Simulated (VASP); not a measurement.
Data:

```
Ir
1.0
    5.47559     0.00000     0.00000
    2.73780     4.74200     0.00000
    0.00000     0.00000    20.82225
Ir
16
Direct
  0.00000   0.00000   0.33897
  0.50000   0.00000   0.33897
  0.00000   0.50000   0.33897
  0.50000   0.50000   0.33897
  0.16667   0.16667   0.44632
  0.66667   0.16667   0.44632
  0.16667   0.66667   0.44632
  0.66667   0.66667   0.44632
  0.83333   0.33333   0.55368
  0.33333   0.33333   0.55368
  0.83333   0.83333   0.55368
  0.33333   0.83333   0.55368
  0.00000   0.00000   0.66104
  0.50000   0.00000   0.66104
  0.00000   0.50000   0.66104
  0.50000   0.50000   0.66104
```

These are PBE GGA, VASP's PBE PAW potentials (set 64) (plane waves; VASP) values and carry that method's errors. Run with PREC = Normal, EDIFF = 1E-5, 400 eV cut-off, 6×6×1 Γ-centred mesh, first-order Methfessel-Paxton smearing of 0.10 eV, potentials Ir.

Question: The ions are relaxed. Which structure does the run end with?

Answer: 
```
Ir
1.0
    5.47559     0.00000     0.00000
    2.73780     4.74200     0.00000
    0.00000     0.00000    20.82225
Ir
16
Direct
  0.00000   0.00000   0.34155
  0.50000   0.00000   0.34155
  0.00000   0.50000   0.34155
  0.50000   0.50000   0.34155
  0.16667   0.16667   0.44704
  0.66667   0.16667   0.44704
  0.16667   0.66667   0.44704
  0.66667   0.66667   0.44704
  0.83333   0.33333   0.55296
  0.33333   0.33333   0.55296
  0.83333   0.83333   0.55296
  0.33333   0.83333   0.55296
  0.00000   0.00000   0.65845
  0.50000   0.00000   0.65845
  0.00000   0.50000   0.65845
  0.50000   0.50000   0.65845
```

Question: How much energy does the relaxation gain?

Answer: The energy (σ→0) changes by -6.2 meV/atom, in 5 ionic steps.

The cell is a thin slab with vacuum, built from Ir (fcc): (111) face.
